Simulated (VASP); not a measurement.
# Black phosphorene monolayer: relaxation and electronic structure

Aim: model black phosphorene monolayer by a slab and find how far its highest filled level lies below the vacuum.

Calculated with VASP 6.6.1; PBE with D3(BJ); plane waves and PAW (P).

### 1. Set-up

The cell holds 4 atoms: 4 P. Cell: a = 4.620 Å, b = 3.300 Å, c = 20.240 Å, α = 90.0°, β = 90.0°, γ = 90.0°. Vacuum lies along c.

Structure file:

```cif
data_structure
_symmetry_space_group_name_H-M 'P 1'
_symmetry_Int_Tables_number 1
_cell_length_a 4.6200
_cell_length_b 3.3000
_cell_length_c 20.2400
_cell_angle_alpha 90.000
_cell_angle_beta 90.000
_cell_angle_gamma 90.000
_cell_volume 308.58
loop_
_atom_site_label
_atom_site_type_symbol
_atom_site_fract_x
_atom_site_fract_y
_atom_site_fract_z
_atom_site_occupancy
P1 P 0.09000 0.00000 0.44466 1
P2 P 0.41000 0.50000 0.44960 1
P3 P 0.91000 0.00000 0.55534 1
P4 P 0.59000 0.50000 0.55040 1
```

### 2. Surface relaxation

The sheet's cell relaxes in its plane with the atoms, while the vacuum is kept.

The input, INCAR:

```
SYSTEM = P
PREC = Normal
ENCUT = 400
EDIFF = 1E-05
NELM = 120
ISMEAR = -1
SIGMA = 0.05
LREAL = .FALSE.
ALGO = Fast
GGA = PE
IVDW = 12
NBANDS = 16
LORBIT = 11
LWAVE = .FALSE.
LCHARG = .FALSE.
KPAR = 2
IBRION = 2
NSW = 40
ISIF = 3
EDIFFG = -0.02
POTIM = 0.4
IDIPOL = 3
LDIPOL = .TRUE.
DIPOL = 0.5 0.5 0.5
LATTICE_CONSTRAINTS = .TRUE. .TRUE. .FALSE.
```

The input, POSCAR:

```
P
1.0
    4.6200000000      0.0000000000      0.0000000000
    0.0000000000      3.3000000000      0.0000000000
    0.0000000000      0.0000000000     20.2400000000
P
4
Direct
    0.0900000000      0.0000000000      0.4446640316
    0.4100000000      0.5000000000      0.4496047431
    0.9100000000      0.0000000000      0.5553359684
    0.5900000000      0.5000000000      0.5503952569
```

The input, KPOINTS:

```
Automatic mesh
0
Gamma
8 10 1
0 0 0
```

Potentials, in the order of the species: P (PBE family, release 64).

On the command line:

```bash
> mpirun -np 2 vasp_std
```

The program printed:

```text
[banner, memory and clock lines left out]
running    2 mpi-ranks, on    1 nodes
 distrk:  each k-point on    1 cores,    2 groups
 distr:  one band on    1 cores,    1 groups

 POSCAR found type information on POSCAR P
 POSCAR found :  1 types and       4 ions
 LDA part: xc-table for (Slater+PW92), standard interpolation
 POSCAR, INCAR and KPOINTS ok, starting setup
 FFT: planning ... GRIDC
 FFT: planning ... GRID_SOFT
 FFT: planning ... GRID
 WAVECAR not read
 entering main loop
       N       E                     dE             d eps       ncg     rms          rms(c)
DAV:   1     0.122157027346E+03    0.12216E+03   -0.57282E+03   960   0.720E+02
DAV:   2    -0.750166403921E+01   -0.12966E+03   -0.12364E+03  1408   0.150E+02
DAV:   3    -0.212849768373E+02   -0.13783E+02   -0.13732E+02  1296   0.582E+01
DAV:   4    -0.215594673457E+02   -0.27449E+00   -0.27405E+00  1392   0.104E+01
DAV:   5    -0.215679525463E+02   -0.84852E-02   -0.84839E-02  1448   0.166E+00    0.100E+01
RMM:   6    -0.214192225804E+02    0.14873E+00   -0.91192E-02   960   0.144E+00    0.599E+00
RMM:   7    -0.213531000756E+02    0.66123E-01   -0.19560E-01   960   0.217E+00    0.290E-01
RMM:   8    -0.213521874504E+02    0.91263E-03   -0.16821E-02   972   0.864E-01    0.152E-01
RMM:   9    -0.213521266131E+02    0.60837E-04   -0.37424E-03  1026   0.390E-01    0.108E-01
RMM:  10    -0.213522022527E+02   -0.75640E-04   -0.84868E-04  1059   0.169E-01    0.637E-02
RMM:  11    -0.213522500698E+02   -0.47817E-04   -0.25635E-04   970   0.878E-02    0.151E-02
RMM:  12    -0.213525012337E+02   -0.25116E-03   -0.15675E-04   914   0.598E-02    0.957E-03
RMM:  13    -0.213527498009E+02   -0.24857E-03   -0.82294E-05   840   0.419E-02    0.199E-02
RMM:  14    -0.213528781622E+02   -0.12836E-03   -0.29451E-05   755   0.250E-02    0.862E-03
RMM:  15    -0.213529268881E+02   -0.48726E-04   -0.10445E-05   681   0.150E-02    0.415E-03
RMM:  16    -0.213529494335E+02   -0.22545E-04   -0.25285E-06   630   0.891E-03    0.434E-03
RMM:  17    -0.213529661206E+02   -0.16687E-04   -0.19574E-06   549   0.642E-03    0.233E-03
RMM:  18    -0.213529719976E+02   -0.58770E-05   -0.39284E-07   417   0.455E-03
   1 F= -.22295645E+02 E0= -.22295619E+02  d E =-.222956E+02
 curvature:   0.00 expect dE= 0.000E+00 dE for cont linesearch  0.000E+00
 trial: gam= 0.00000 g(F)=  0.138E+00 g(S)=  0.225E-01 ort = 0.000E+00 (trialstep = 0.100E+01)
 search vector abs. value=  0.161E+00
 bond charge predicted
       N       E                     dE             d eps       ncg     rms          rms(c)
DAV:   1    -0.214319740189E+02   -0.79008E-01   -0.33729E+00  1056   0.991E+00    0.131E+00
RMM:   2    -0.214322966976E+02   -0.32268E-03   -0.16878E-01   960   0.274E+00    0.525E-01
RMM:   3    -0.214313886404E+02    0.90806E-03   -0.42031E-02   978   0.141E+00    0.211E-01
RMM:   4    -0.214317402281E+02   -0.35159E-03   -0.10570E-02  1041   0.711E-01    0.131E-01
RMM:   5    -0.214318391130E+02   -0.98885E-04   -0.15666E-03  1045   0.295E-01    0.416E-02
RMM:   6    -0.214318670664E+02   -0.27953E-04   -0.35783E-04  1034   0.130E-01    0.170E-02
RMM:   7    -0.214318739273E+02   -0.68610E-05   -0.99094E-05   929   0.576E-02
   2 F= -.22398307E+02 E0= -.22398283E+02  d E =-.102662E+00
[... from here on, the cycles between the ionic steps are left out ...]
   3 F= -.22405602E+02 E0= -.22405576E+02  d E =-.109957E+00
   4 F= -.22415907E+02 E0= -.22415904E+02  d E =-.103049E-01
   5 F= -.22417545E+02 E0= -.22417539E+02  d E =-.119424E-01
   6 F= -.22420742E+02 E0= -.22420737E+02  d E =-.319686E-02
   7 F= -.22422178E+02 E0= -.22422174E+02  d E =-.463329E-02
   8 F= -.22423951E+02 E0= -.22423945E+02  d E =-.177294E-02
   9 F= -.22425505E+02 E0= -.22425490E+02  d E =-.332642E-02
  10 F= -.22425611E+02 E0= -.22425599E+02  d E =-.343255E-02
  11 F= -.22425467E+02 E0= -.22425458E+02  d E =0.143342E-03
  12 F= -.22425857E+02 E0= -.22425846E+02  d E =-.246050E-03
 curvature:  -0.56 expect dE=-0.566E-04 dE for cont linesearch -0.410E-07
 trial: gam= 0.17294 g(F)=  0.115E-04 g(S)=  0.887E-04 ort = 0.759E-05 (trialstep = 0.166E+01)
 search vector abs. value=  0.127E-03
 bond charge predicted
       N       E                     dE             d eps       ncg     rms          rms(c)
DAV:   1    -0.214332076583E+02    0.17706E-02   -0.63911E-03  1112   0.427E-01    0.970E-02
RMM:   2    -0.214330687004E+02    0.13896E-03   -0.30095E-04   960   0.104E-01    0.554E-02
RMM:   3    -0.214330239455E+02    0.44755E-04   -0.24701E-04   960   0.834E-02    0.118E-02
RMM:   4    -0.214330258525E+02   -0.19071E-05   -0.27739E-05   709   0.395E-02
  13 F= -.22425871E+02 E0= -.22425860E+02  d E =-.146603E-04
 trial-energy change:   -0.000015  1 .order   -0.000023   -0.000168    0.000122
 step:   0.9620(harm=  0.9620)  dis= 0.00078  next Energy=   -22.425906 (dE=-0.488E-04)
 reached required accuracy - stopping structural energy minimisation
```

Wall time 80 s (2 MPI ranks of AMD EPYC 9R45, shared host); peak memory 0.43 GiB; 2.4 min of CPU time.

The logs omit lines about the potential files and the build; timing stands in the text.

From OUTCAR (step 2):

```text
ion  position               nearest neighbor table
   1  0.090  0.000  0.445-   2 2.22   2 2.22   3 2.39
   2  0.410  0.500  0.450-   4 2.20   1 2.22   1 2.22
   3  0.910  0.000  0.555-   4 2.22   4 2.22   1 2.39
   4  0.590  0.500  0.550-   2 2.20   3 2.22   3 2.22

  LATTYP: Found a simple orthorhombic cell.
 ALAT       =     3.3000000000
 B/A-ratio  =     1.4000000000
 C/A-ratio  =     6.1333333333

 Subroutine GETGRP returns: Found  4 space group operations
 (whereof  4 operations were pure point group operations)

The static configuration has the point symmetry C_2h.

 Found     30 irreducible k-points:

   k-points           NKPTS =     30   k-points in BZ     NKDIM =     30   number of bands    NBANDS=     16

   dimension x,y,z NGX =    24 NGY =   16 NGZ =  100
   dimension x,y,z NGXF=    48 NGYF=   32 NGZF=  200

   ENCUT  =  400.0 eV  29.40 Ry    5.42 a.u.   7.53  5.38 33.01*2*pi/ulx,y,z

   NELECT =      20.0000    total number of electrons

 k-points in reciprocal lattice and weights: Automatic mesh
   0.00000000  0.00000000  0.00000000       0.013
   0.12500000  0.00000000  0.00000000       0.025
   0.25000000  0.00000000  0.00000000       0.025
   0.37500000  0.00000000  0.00000000       0.025
   0.50000000  0.00000000  0.00000000       0.013
   0.00000000  0.10000000  0.00000000       0.025
   0.12500000  0.10000000  0.00000000       0.050
   0.25000000  0.10000000  0.00000000       0.050
   0.37500000  0.10000000  0.00000000       0.050
[...]
0.37500000  0.50000000  0.00000000       0.025
   0.50000000  0.50000000  0.00000000       0.013

 Edisp (eV)   -0.99087

 dipolmoment           0.000000      0.000000      0.000000 electrons x Angstroem

 average (electrostatic) potential at core
       1 -91.0890       2 -91.0893       3 -91.0890       4 -91.0893

 E-fermi :  -1.7030

 k-point     1 :       0.0000    0.0000    0.0000
  band No.  band energies     occupation
    ...
      6      -6.6300      2.00000
      7      -5.5513      2.00000
      8      -3.9664      2.00000
      9      -3.8508      2.00000
     10      -2.0893      1.99912
     11      -1.3484      0.00166
     12      -0.5108      0.00000
     13       0.6595      0.00000
     14       1.3791      0.00000
     15       2.2680      0.00000
    ...

 k-point     2 :       0.1250    0.0000    0.0000
  band No.  band energies     occupation
    ...
      6      -6.4158      2.00000
      7      -5.4852      2.00000
      8      -3.8976      2.00000
      9      -3.5194      2.00000
     10      -2.6808      2.00000
     11      -0.8303      0.00000
     12      -0.4431      0.00000
     13       0.4959      0.00000
     14       1.2683      0.00000
     15       2.4423      0.00000
    ...

 k-point     3 :       0.2500    0.0000    0.0000
  band No.  band energies     occupation
    ...
      6      -5.4657      2.00000
      7      -5.2944      2.00000
      8      -4.0490      2.00000
      9      -3.5562      2.00000
     10      -2.6812      2.00000
     11      -0.3120      0.00000
     12      -0.0152      0.00000
     13       0.0746      0.00000
     14       1.0975      0.00000
     15       2.7543      0.00000
    ...

 Edisp (eV)   -0.99285

  Total      -0.01535     0.05847     0.00285     0.00000     0.00000    -0.01354
  in kB      -0.08321     0.31693     0.01544     0.00000     0.00000    -0.07338
  external pressure =        0.08 kB  Pullay stress =        0.00 kB

  energy-cutoff  :      400.00
  volume of cell :      295.57
      direct lattice vectors                 reciprocal lattice vectors
     4.439386984  0.000000000  0.000000000     0.225256326  0.000000000  0.000000000
     0.000000000  3.289506463  0.000000000     0.000000000  0.303996971  0.000000000
     0.000000000  0.000000000 20.240000000     0.000000000  0.000000000  0.049407115

 POSITION                                       TOTAL-FORCE (eV/Angst)
 -----------------------------------------------------------------------------------
      0.36692      3.28951      9.06110         0.013645      0.000000     -0.008150
      1.85162      1.64475      9.06058        -0.008537     -0.000000      0.004122
      4.07246      3.28951     11.17890        -0.013645     -0.000000      0.008150
      2.58776      1.64475     11.17942         0.008537     -0.000000     -0.004122
 -----------------------------------------------------------------------------------
    total drift:                               -0.000000     -0.000000      0.000000

  FREE ENERGIE OF THE ION-ELECTRON SYSTEM (eV)
  ---------------------------------------------------
  free  energy   TOTEN  =       -22.4258714312 eV

  energy  without entropy=      -22.4258494299  energy(sigma->0) =      -22.42586043

 reached required accuracy - stopping structural energy minimisation

 vacuum level on the upper side and lower side of the slab         2.819         2.819

 total charge
# of ion       s       p       d       tot
------------------------------------------
    1        1.080   1.388   0.000   2.468
    2        1.080   1.387   0.000   2.468
    3        1.080   1.388   0.000   2.468
    4        1.080   1.387   0.000   2.468
--------------------------------------------------
tot          4.321   5.550   0.000   9.872

[... 3 further parts left out ...]
```

CONTCAR:

```
P
   1.00000000000000
     4.4393869837911257    0.0000000000000000    0.0000000000000000
     0.0000000000000000    3.2895064626426653    0.0000000000000000
     0.0000000000000000    0.0000000000000000   20.2399999999999984
  P
     4
Direct
     0.0826516466938797    1.0000000000000000    0.4476830113901295
     0.4170898279198010    0.5000000000000000    0.4476572422080762
     0.9173483533061203    1.0000000000000000    0.5523169886098703
     0.5829101720801990    0.5000000000000000    0.5523427577919238
```

The gap is read on the k-mesh alone, so it is an upper bound where the band edges lie off the mesh. The run keeps the 4 symmetry operations of its start, so it cannot find a distortion of lower symmetry.

Step by step:

| step | energy less that of the first step (eV) | largest force (eV/Å) | pressure (GPa) | volume (Å³) |
| --- | --- | --- | --- | --- |
| 1 | 0.0000 | 1.1178 | -0.55 | 308.58 |
| 2 | -0.1027 | 0.5295 | -0.06 | 302.18 |
| 3 | -0.1100 | 0.3968 | 0.12 | 300.06 |
| 4 | -0.1203 | 0.1677 | -0.18 | 302.76 |
| 5 | -0.1219 | 0.1249 | -0.11 | 302.04 |
| 6 | -0.1251 | 0.0611 | -0.05 | 301.05 |
| 7 | -0.1265 | 0.1261 | 0.04 | 299.73 |
| 8 | -0.1283 | 0.0946 | 0.02 | 298.60 |
| 9 | -0.1299 | 0.0661 | 0.01 | 295.40 |
| 10 | -0.1300 | 0.0579 | 0.02 | 296.02 |
| 11 | -0.1298 | 0.0628 | -0.07 | 296.25 |
| 12 | -0.1302 | 0.0089 | -0.03 | 296.12 |
| 13 | -0.1302 | 0.0159 | 0.01 | 295.57 |

| cell as run | before | after | change |
| --- | --- | --- | --- |
| a (Å) | 4.620 | 4.439 | -3.9 % |
| b (Å) | 3.300 | 3.290 | -0.3 % |

The atoms that moved most (Å, along periodic axes as changes of fractional coordinates times the final cell, across vacuum about the mean position):

| atom | dx | dy | dz | length |
| --- | --- | --- | --- | --- |
| P3 | 0.033 | 0.000 | -0.061 | 0.069 |
| P1 | -0.033 | 0.000 | 0.061 | 0.069 |
| P4 | -0.031 | 0.000 | 0.039 | 0.050 |
| P2 | 0.031 | 0.000 | -0.039 | 0.050 |

The relaxed structure:

```
P
1.0
     4.43939    0.00000    0.00000
     0.00000    3.28951    0.00000
     0.00000    0.00000   20.24000
P
4
Direct
  0.08265 0.00000 0.44768
  0.41709 0.50000 0.44766
  0.91735 0.00000 0.55232
  0.58291 0.50000 0.55234
```

Numbers from this step:

| Property | Result |
| --- | --- |
| electronic steps | 86 |
| electrons | 20 |
| free energy (TOTEN) | -22.43 eV |
| Fermi energy | -1.703 eV |
| metallic | no |
| dipole moment | 0, 0, 0 e·Å |
| gap on the k-mesh | 0.7409 eV |
| least direct gap on the k-mesh | 0.7409 eV |

The run ended after 13 ionic steps, 0.130 eV below its first step, once forces and stress met EDIFFG = -0.02.

(Continued in part 2 of 3.)

[Lines on the potential files, build, host, timing and source positions are cut from VASP's logs without a mark.]

[Logs are printed without paths, hosts, clocks, repeated set-up lines and the standing remarks that a program may print on its own settings, such as how far it seeks lower states.]

[Hosts, paths, dates, database ids (printed as entryN), source tags and the programs' standing remarks are cut or masked in the printed files.]

[Runs that stopped without an error message from VASP are left out.]

[In band tables of VASP the shares of atoms and orbitals are scaled to a sum of 1 inside the atoms' spheres.]
